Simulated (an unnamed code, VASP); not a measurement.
# SiTe2: VASP beside the unnamed code

One calculation is typed for both programs; each brings its own data sets. How far apart do they land? The cell is taken from a series of runs on this material, whose earlier steps may have relaxed, scaled, displaced or heated it; both programs get it as it stands.

Main program and level: unnamed code; plane waves, with VASP 6.6.1 beside it; PBE.

**1. Starting point**

The cell holds 3 atoms: 1 Si and 2 Te. Cell: a = 3.650 Å, b = 3.596 Å, c = 31.000 Å, α = 90.0°, β = 90.0°, γ = 120.5°. Vacuum lies along c.

**2. VASP: zone-centre phonons, PBE**

Second derivatives magnify differences that forces hide, and they need a tight electronic threshold.

Lines of VASP's logs that name or quote its potential files are left out.

Input file INCAR:

```
SYSTEM = SiTe2
PREC = Accurate
ENCUT = 500
EDIFF = 1E-08
NELM = 120
ISMEAR = 1
SIGMA = 0.2
LREAL = .FALSE.
ALGO = Normal
GGA = PE
NBANDS = 14
LORBIT = 11
LWAVE = .FALSE.
LCHARG = .FALSE.
ISIF = 2
IBRION = 8
LASPH = .TRUE.
GGA_COMPAT = .FALSE.
NELMDL = -8
KPAR = 2
```

Input file POSCAR:

```
SiTe2
1.0
    3.6496020648      0.0000000000      0.0000000000
   -1.8248010324      3.0986746096      0.0000000000
    0.0000000000      0.0000000000     31.0000000000
Si Te
1 2
Direct
    0.3311794687      0.6623589373      0.3225806452
    0.6677435990      0.3354871980      0.3836495810
    0.6677435990      0.3354871980      0.2615117094
```

Input file KPOINTS:

```
Automatic mesh
0
Gamma
15 15 1
0 0 0
```

PAW data sets: Si and Te (PBE family, release 64).

Started as:

```console
> mpirun -np 2 vasp_std
```

Numbers of over 12 decimals in the logs are rounded to 6 here.

Output:

```text
[banner, memory and clock lines left out]
running    2 mpi-ranks, on    1 nodes
 distrk:  each k-point on    1 cores,    2 groups
 distr:  one band on    1 cores,    1 groups

 POSCAR found type information on POSCAR SiTe
 POSCAR found :  2 types and       3 ions
 LDA part: xc-table for (Slater+PW92), standard interpolation
 POSCAR, INCAR and KPOINTS ok, starting setup
 FFT: planning ... GRIDC
 FFT: planning ... GRID_SOFT
 FFT: planning ... GRID
 WAVECAR not read
 entering main loop
       N       E                     dE             d eps       ncg     rms          rms(c)
DAV:   1     0.101915107363E+03    0.10192E+03   -0.43151E+03  1792   0.739E+02
DAV:   2    -0.114712626857E+01   -0.10306E+03   -0.94414E+02  2952   0.121E+02
DAV:   3    -0.106272086717E+02   -0.94801E+01   -0.93335E+01  2450   0.463E+01
DAV:   4    -0.108920951273E+02   -0.26489E+00   -0.26440E+00  2430   0.967E+00
DAV:   5    -0.109012121418E+02   -0.91170E-02   -0.91165E-02  2886   0.188E+00
DAV:   6    -0.109013495906E+02   -0.13745E-03   -0.13745E-03  2568   0.182E-01
DAV:   7    -0.109013539580E+02   -0.43675E-05   -0.43676E-05  2906   0.317E-02
DAV:   8    -0.109013540543E+02   -0.96245E-07   -0.96035E-07  2592   0.360E-03    0.831E+00
DAV:   9    -0.108276885500E+02    0.73666E-01   -0.89753E-02  2266   0.220E+00    0.461E+00
DAV:  10    -0.108170216541E+02    0.10667E-01   -0.44928E-02  2464   0.122E+00    0.622E-01
DAV:  11    -0.108167616320E+02    0.26002E-03   -0.36570E-03  2394   0.382E-01    0.292E-01
DAV:  12    -0.108164696674E+02    0.29196E-03   -0.54402E-04  2520   0.139E-01    0.100E-01
DAV:  13    -0.108163710536E+02    0.98614E-04   -0.10232E-04  2422   0.579E-02    0.201E-02
DAV:  14    -0.108163799202E+02   -0.88666E-05   -0.30524E-05  2424   0.269E-02    0.207E-02
[...]
DAV:  21    -0.108166625826E+02   -0.42749E-05   -0.64438E-08  2210   0.774E-04    0.146E-04
DAV:  22    -0.108166641072E+02   -0.15246E-05   -0.28291E-08  2224   0.477E-04    0.307E-04
DAV:  23    -0.108166657238E+02   -0.16166E-05   -0.25614E-08  2078   0.404E-04    0.137E-04
DAV:  24    -0.108166659977E+02   -0.27391E-06   -0.28441E-10  1720   0.956E-05    0.424E-05
DAV:  25    -0.108166663441E+02   -0.34631E-06   -0.20802E-09  1474   0.140E-04    0.838E-05
DAV:  26    -0.108166663674E+02   -0.23338E-07    0.37879E-10  1734   0.474E-05    0.415E-05
DAV:  27    -0.108166663992E+02   -0.31821E-07    0.48833E-10  1378   0.365E-05    0.141E-05
DAV:  28    -0.108166664057E+02   -0.65329E-08    0.58652E-10  1544   0.175E-05
   1 F= -.10816666E+02 E0= -.10817461E+02  d E =0.238279E-02
 Linear response reoptimize wavefunctions to high precision
DAV:   1    -0.108166664059E+02   -0.19463E-09    0.61512E-10  1744   0.676E-06
DAV:   2    -0.108166664060E+02   -0.21828E-10    0.61639E-10  1472   0.312E-06
 Linear response DOF=           6
 Linear response progress:
  Degree of freedom:   1/  6
       N       E                     dE             d eps       ncg     rms          rms(c)
RMM:   1    -0.164095140010E-01   -0.16410E-01    0.57611E-03  7328   0.732E-01
RMM:   2    -0.148423879870E-01    0.15671E-02   -0.10384E-03  5043   0.178E-01    0.656E-02
RMM:   3    -0.148348466435E-01    0.75413E-05   -0.46346E-05  5002   0.421E-02    0.374E-02
RMM:   4    -0.148477425914E-01   -0.12896E-04   -0.16033E-05  5131   0.249E-02    0.453E-03
RMM:   5    -0.148408721993E-01    0.68704E-05   -0.91019E-07  5401   0.645E-03    0.176E-03
RMM:   6    -0.148358669482E-01    0.50053E-05   -0.82153E-08  5468   0.159E-03    0.572E-04
RMM:   7    -0.148361268811E-01   -0.25993E-06   -0.88894E-09  5429   0.584E-04    0.134E-04
RMM:   8    -0.148367334040E-01   -0.60652E-06   -0.20646E-09  5606   0.192E-04    0.333E-05
RMM:   9    -0.148366244184E-01    0.10899E-06    0.22412E-09  5622   0.682E-05    0.138E-05
RMM:  10    -0.148365797008E-01    0.44718E-07   -0.22251E-09  5776   0.198E-05    0.282E-06
RMM:  11    -0.148365853489E-01   -0.56481E-08   -0.20344E-09  5523   0.945E-06    0.694E-07
 first order change of Fermi-energy   0.13528E-04
 force on displaced ion       1 direction 1 :  -2.045   0.003   0.000
 Linear response progress:
  Degree of freedom:   2/  6
       N       E                     dE             d eps       ncg     rms          rms(c)
RMM:   1    -0.162713906097E-01   -0.16271E-01    0.34469E-03  4136   0.722E-01
RMM:   2    -0.145983321107E-01    0.16731E-02   -0.10303E-03  2852   0.176E-01    0.628E-02
RMM:   3    -0.145825155522E-01    0.15817E-04   -0.44788E-05  2853   0.413E-02    0.360E-02
RMM:   4    -0.145836590305E-01   -0.11435E-05   -0.14560E-05  2945   0.239E-02    0.438E-03
RMM:   5    -0.145778265473E-01    0.58325E-05   -0.82057E-07  3114   0.599E-03    0.173E-03
RMM:   6    -0.145728420587E-01    0.49845E-05   -0.84534E-08  3065   0.162E-03    0.500E-04
RMM:   7    -0.145729152507E-01   -0.73192E-07   -0.81362E-09  3127   0.552E-04    0.140E-04
RMM:   8    -0.145735390772E-01   -0.62383E-06   -0.32089E-09  3117   0.198E-04    0.400E-05
RMM:   9    -0.145734743961E-01    0.64681E-07   -0.53015E-10  3207   0.644E-05    0.145E-05
RMM:  10    -0.145733916028E-01    0.82793E-07   -0.13210E-09  3247   0.268E-05    0.546E-06
RMM:  11    -0.145734006096E-01   -0.90068E-08   -0.31246E-09  3293   0.134E-05    0.353E-06
 first order change of Fermi-energy  -0.49062E-01
 force on displaced ion       1 direction 2 :   0.000  -2.233   0.000
 Linear response progress:
  Degree of freedom:   3/  6
       N       E                     dE             d eps       ncg     rms          rms(c)
RMM:   1    -0.343941834739E-01   -0.34394E-01    0.47669E-02  4523   0.931E-01
RMM:   2    -0.319137650496E-01    0.24804E-02   -0.22027E-03  2907   0.278E-01    0.158E-01
RMM:   3    -0.319467146103E-01   -0.32950E-04   -0.16077E-04  2903   0.741E-02    0.762E-02
RMM:   4    -0.320035890486E-01   -0.56874E-04   -0.38850E-05  3175   0.295E-02    0.271E-02
RMM:   5    -0.319816570372E-01    0.21932E-04   -0.15293E-05  3075   0.154E-02    0.104E-02
RMM:   6    -0.319908736834E-01   -0.92166E-05   -0.13767E-06  3104   0.779E-03    0.451E-03
RMM:   7    -0.319883128704E-01    0.25608E-05   -0.19093E-07  3182   0.210E-03    0.570E-04
RMM:   8    -0.319900664705E-01   -0.17536E-05   -0.55628E-08  3214   0.950E-04    0.252E-04
RMM:   9    -0.319904093112E-01   -0.34284E-06   -0.69033E-09  3282   0.435E-04    0.154E-04
RMM:  10    -0.319899072915E-01    0.50202E-06   -0.44422E-09  3133   0.447E-04    0.735E-05
RMM:  11    -0.319899536706E-01   -0.46379E-07    0.89486E-09  3372   0.321E-04    0.489E-05
RMM:  12    -0.319899423793E-01    0.11291E-07    0.17509E-08  3332   0.262E-04    0.284E-05
RMM:  13    -0.319898787770E-01    0.63602E-07    0.27059E-08  3494   0.126E-04    0.190E-05
RMM:  14    -0.319898810541E-01   -0.22771E-08   -0.15841E-09  3485   0.134E-04    0.102E-05
 first order change of Fermi-energy  -0.26060E-04
 force on displaced ion       1 direction 3 :   0.000  -0.001  -1.916
 Linear response progress:
  Degree of freedom:   4/  6
       N       E                     dE             d eps       ncg     rms          rms(c)
RMM:   1    -0.384381134388E-01   -0.38438E-01    0.29091E-02  7439   0.979E-01
RMM:   2    -0.380403713321E-01    0.39774E-03   -0.16832E-03  5121   0.258E-01    0.460E-02
RMM:   3    -0.380632735389E-01   -0.22902E-04   -0.95499E-05  5123   0.591E-02    0.349E-02
RMM:   4    -0.380650483312E-01   -0.17748E-05   -0.86574E-06  5438   0.191E-02    0.198E-02
RMM:   5    -0.380728376256E-01   -0.77893E-05   -0.28323E-06  5212   0.114E-02    0.226E-03
RMM:   6    -0.380691829556E-01    0.36547E-05   -0.68175E-08  5638   0.289E-03    0.874E-04
RMM:   7    -0.380666451107E-01    0.25378E-05    0.27905E-07  5518   0.780E-04    0.307E-04
RMM:   8    -0.380664300546E-01    0.21506E-06    0.11410E-07  5625   0.253E-04    0.208E-04
RMM:   9    -0.380665993518E-01   -0.16930E-06    0.31662E-08  5673   0.119E-04    0.589E-05
RMM:  10    -0.380667743413E-01   -0.17499E-06    0.29621E-08  5857   0.473E-05    0.125E-05
RMM:  11    -0.380667880538E-01   -0.13713E-07    0.60868E-09  5726   0.194E-05    0.280E-06
RMM:  12    -0.380667940272E-01   -0.59734E-08    0.68099E-09  5965   0.658E-06    0.115E-06
 first order change of Fermi-energy  -0.63944E-04
 force on displaced ion       2 direction 1 :  -1.068  -0.009   0.002
 Linear response progress:
  Degree of freedom:   5/  6
       N       E                     dE             d eps       ncg     rms          rms(c)
RMM:   1    -0.378278830927E-01   -0.37828E-01    0.27498E-02  4247   0.966E-01
RMM:   2    -0.374236102948E-01    0.40427E-03   -0.16514E-03  2901   0.253E-01    0.439E-02
RMM:   3    -0.374369513785E-01   -0.13341E-04   -0.88407E-05  2894   0.579E-02    0.331E-02
RMM:   4    -0.374337089886E-01    0.32424E-05   -0.78736E-06  3081   0.185E-02    0.196E-02
RMM:   5    -0.374339596556E-01   -0.25067E-06   -0.45620E-06  3050   0.116E-02    0.386E-03
RMM:   6    -0.374306019343E-01    0.33577E-05    0.12361E-06  3083   0.355E-03    0.158E-03
RMM:   7    -0.374265114349E-01    0.40905E-05   -0.77325E-08  3091   0.131E-03    0.549E-04
RMM:   8    -0.374242555903E-01    0.22558E-05    0.48134E-08  3225   0.506E-04    0.122E-04
RMM:   9    -0.374244738556E-01   -0.21827E-06    0.16144E-08  3273   0.139E-04    0.786E-05
RMM:  10    -0.374246670453E-01   -0.19319E-06   -0.62729E-10  3162   0.623E-05    0.165E-05
RMM:  11    -0.374246763029E-01   -0.92576E-08   -0.58182E-09  3302   0.225E-05    0.413E-06
 first order change of Fermi-energy   0.24264E-01
 force on displaced ion       2 direction 2 :  -0.000  -1.148   0.111
 Linear response progress:
  Degree of freedom:   6/  6
       N       E                     dE             d eps       ncg     rms          rms(c)
RMM:   1    -0.833567253122E-01   -0.83357E-01    0.56673E-02  4153   0.108E+00
RMM:   2    -0.824792436087E-01    0.87748E-03   -0.26679E-03  2909   0.308E-01    0.859E-02
RMM:   3    -0.824500121664E-01    0.29231E-04   -0.20241E-04  2978   0.822E-02    0.633E-02
RMM:   4    -0.824244441173E-01    0.25568E-04   -0.47810E-05  3104   0.343E-02    0.278E-02
RMM:   5    -0.824143296112E-01    0.10115E-04   -0.16109E-05  3157   0.177E-02    0.122E-02
RMM:   6    -0.824111629605E-01    0.31667E-05   -0.33506E-06  3085   0.722E-03    0.859E-03
RMM:   7    -0.824155680260E-01   -0.44051E-05   -0.41766E-07  3150   0.342E-03    0.129E-03
RMM:   8    -0.824153637926E-01    0.20423E-06   -0.29220E-08  3166   0.991E-04    0.646E-04
RMM:   9    -0.824164457754E-01   -0.10820E-05   -0.30887E-08  3291   0.677E-04    0.329E-04
RMM:  10    -0.824170781716E-01   -0.63240E-06   -0.77668E-09  3337   0.283E-04    0.202E-04
RMM:  11    -0.824191436347E-01   -0.20655E-05   -0.66840E-08  3242   0.678E-04    0.170E-04
RMM:  12    -0.824191822467E-01   -0.38612E-07   -0.13613E-08  3389   0.135E-04    0.129E-04
RMM:  13    -0.824196337978E-01   -0.45155E-06   -0.18890E-08  3358   0.245E-04    0.363E-05
RMM:  14    -0.824197615014E-01   -0.12770E-06   -0.45556E-10  3546   0.125E-04    0.322E-05
RMM:  15    -0.824197500924E-01    0.11409E-07    0.12029E-08  3476   0.131E-04    0.244E-05
RMM:  16    -0.824197771172E-01   -0.27025E-07    0.28209E-08  3496   0.301E-05    0.118E-05
RMM:  17    -0.824198145307E-01   -0.37413E-07    0.12868E-08  3475   0.368E-05    0.393E-06
RMM:  18    -0.824198214072E-01   -0.68764E-08    0.26973E-08  3239   0.125E-05    0.307E-06
 first order change of Fermi-energy   0.64380E+00
 force on displaced ion       2 direction 3 :   0.000   0.096  -3.695
 Linear response finished
```

OUTCAR, selected parts (step 2):

```text
ion  position               nearest neighbor table
   1  0.331  0.662  0.323-   2 2.82   3 2.82   2 2.82   3 2.82   2 2.82   3 2.82
   2  0.668  0.335  0.384-   1 2.82   1 2.82   1 2.82
   3  0.668  0.335  0.262-   1 2.82   1 2.82   1 2.82

  LATTYP: Found a base centered orthorhombic cell.
 ALAT       =     3.6496020648
 B/A-ratio  =     1.6980890270
 C/A-ratio  =     8.4940767376

 Subroutine GETGRP returns: Found  4 space group operations
 (whereof  2 operations were pure point group operations)

The static configuration has the point symmetry C_1h.
 The point group associated with its full space group is C_2v.

 Found     64 irreducible k-points:

   k-points           NKPTS =     64   k-points in BZ     NKDIM =     64   number of bands    NBANDS=     14

   dimension x,y,z NGX =    28 NGY =   28 NGZ =  240
   dimension x,y,z NGXF=    56 NGYF=   56 NGZF=  480

   ENCUT  =  500.0 eV  36.75 Ry    6.06 a.u.   6.65  6.56 56.52*2*pi/ulx,y,z

   NELECT =      16.0000    total number of electrons

 k-points in reciprocal lattice and weights: Automatic mesh
   0.00000000  0.00000000  0.00000000       0.004
   0.06666667  0.00000000  0.00000000       0.018
   0.13333333  0.00000000  0.00000000       0.018
   0.20000000  0.00000000  0.00000000       0.018
   0.26666667  0.00000000  0.00000000       0.018
   0.33333333  0.00000000  0.00000000       0.018
   0.40000000  0.00000000  0.00000000       0.018
   0.46666667  0.00000000  0.00000000       0.018
   0.00000000  0.06666667  0.00000000       0.009
[...]
0.00000000  0.46666667  0.00000000       0.009
   0.06666667  0.46666667  0.00000000       0.009

 average (electrostatic) potential at core
       1 -92.1676       2 -96.7278       3 -96.7278

  Total       -0.5828847     -0.5345160      0.0200083      0.0000000      0.0000000      0.0000000
  in kB       -2.6638516     -2.4428013      0.0914402      0.0000000      0.0000000      0.0000000
  external PRESSURE =      -1.6717376 kB  Pullay stress =       0.0000000 kB

  energy-cutoff  :      500.00
  volume of cell :      350.58
      direct lattice vectors                 reciprocal lattice vectors
     3.649602065  0.000000000  0.000000000     0.274002475  0.161359311  0.000000000
    -1.824801032  3.098674610  0.000000000     0.000000000  0.322718622  0.000000000
     0.000000000  0.000000000 31.000000000     0.000000000  0.000000000  0.032258065

 POSITION                                       TOTAL-FORCE (eV/Angst)
 -----------------------------------------------------------------------------------
      0.00000      2.05243     10.00000        -0.000000      0.000258      0.000000
      1.82480      1.03957     11.89314         0.000000     -0.000129      0.006566
      1.82480      1.03957      8.10686         0.000000     -0.000129     -0.006566
 -----------------------------------------------------------------------------------
    total drift:                                0.000000     -0.000124      0.000001

 Eigenvectors and eigenvalues of the dynamical matrix
 ----------------------------------------------------

   1 f  =    4.659001 THz    29.273367 2PiTHz  155.407547 cm-1    19.268072 meV
             X         Y         Z           dx          dy          dz
      0.000000  2.052435 10.000000    -0.000000    0.942113   -0.000000
      1.824801  1.039566 11.893137     0.000000   -0.221018    0.085807
      1.824801  1.039566  8.106863     0.000000   -0.221018   -0.085807

   2 f  =    4.444942 THz    27.928392 2PiTHz  148.267295 cm-1    18.382793 meV
             X         Y         Z           dx          dy          dz
      0.000000  2.052435 10.000000     0.948966    0.000000   -0.000000
      1.824801  1.039566 11.893137    -0.223006   -0.000000    0.000000
      1.824801  1.039566  8.106863    -0.223006    0.000000   -0.000000

   3 f  =    4.302438 THz    27.033016 2PiTHz  143.513890 cm-1    17.793447 meV
             X         Y         Z           dx          dy          dz
      0.000000  2.052435 10.000000    -0.000000   -0.000000   -0.949088
      1.824801  1.039566 11.893137     0.000000   -0.004557    0.222700
      1.824801  1.039566  8.106863    -0.000000    0.004557    0.222700

   4 f  =    3.489852 THz    21.927385 2PiTHz  116.408922 cm-1    14.432860 meV
             X         Y         Z           dx          dy          dz
      0.000000  2.052435 10.000000    -0.000000   -0.115255    0.000000
      1.824801  1.039566 11.893137     0.000000    0.026851    0.701881
      1.824801  1.039566  8.106863    -0.000000    0.026851   -0.701881

   5 f  =    1.502622 THz     9.441256 2PiTHz   50.122091 cm-1     6.214345 meV
             X         Y         Z           dx          dy          dz
      0.000000  2.052435 10.000000     0.000000    0.000000   -0.005913
      1.824801  1.039566 11.893137    -0.000000    0.707092    0.001868
      1.824801  1.039566  8.106863     0.000000   -0.707092    0.001868

   6 f  =    1.458182 THz     9.162026 2PiTHz   48.639709 cm-1     6.030553 meV
             X         Y         Z           dx          dy          dz
      0.000000  2.052435 10.000000     0.000000    0.000000    0.000000
      1.824801  1.039566 11.893137     0.707107    0.000000    0.000000
      1.824801  1.039566  8.106863    -0.707107   -0.000000    0.000000

   7 f/i=    0.000878 THz     0.005518 2PiTHz    0.029292 cm-1     0.003632 meV
             X         Y         Z           dx          dy          dz
      0.000000  2.052435 10.000000     0.000000    0.314865    0.000000
      1.824801  1.039566 11.893137     0.000000    0.671141    0.000177
      1.824801  1.039566  8.106863     0.000000    0.671141   -0.000177

   8 f/i=    0.001046 THz     0.006573 2PiTHz    0.034893 cm-1     0.004326 meV
             X         Y         Z           dx          dy          dz
      0.000000  2.052435 10.000000    -0.000000   -0.000000    0.314956
      1.824801  1.039566 11.893137    -0.000000   -0.000456    0.671119
      1.824801  1.039566  8.106863    -0.000000    0.000456    0.671119

   9 f/i=    0.002398 THz     0.015070 2PiTHz    0.080002 cm-1     0.009919 meV
             X         Y         Z           dx          dy          dz
      0.000000  2.052435 10.000000     0.315378   -0.000000    0.000000
      1.824801  1.039566 11.893137     0.671020   -0.000000    0.000000
      1.824801  1.039566  8.106863     0.671020   -0.000000    0.000000

 ELASTIC MODULI CONTR FROM IONIC RELAXATION (kBar)
 Direction    XX          YY          ZZ          XY          YZ          ZX
 --------------------------------------------------------------------------------
 XX         -14.6005    -11.9064    -50.8640     -0.0000      0.0000      0.0000
 YY         -11.9064    -35.5549    -70.7414     -0.0000      0.0000     -0.0000
 ZZ         -50.8640    -70.7414   -210.3276     -0.0000      0.0000      0.0000
 XY          -0.0000     -0.0000     -0.0000    -24.1083      0.0000     -0.0000
 YZ           0.0000      0.0000      0.0000      0.0000     -0.0136     -0.0000
 ZX           0.0000     -0.0000      0.0000     -0.0000     -0.0000    -67.9935
 --------------------------------------------------------------------------------
```

(Part 1 of 2 ends here.)

[Lines on the potential files, build, host, timing and source positions are cut from VASP's logs without a mark.]

[Logs are printed without paths, hosts, clocks, repeated set-up lines and the standing remarks that a program may print on its own settings, such as how far it seeks lower states.]

[Hosts, paths, dates, database ids (printed as entryN), source tags and the programs' standing remarks are cut or masked in the printed files.]

[VASP runs that did not converge can be left out without a line of their own.]
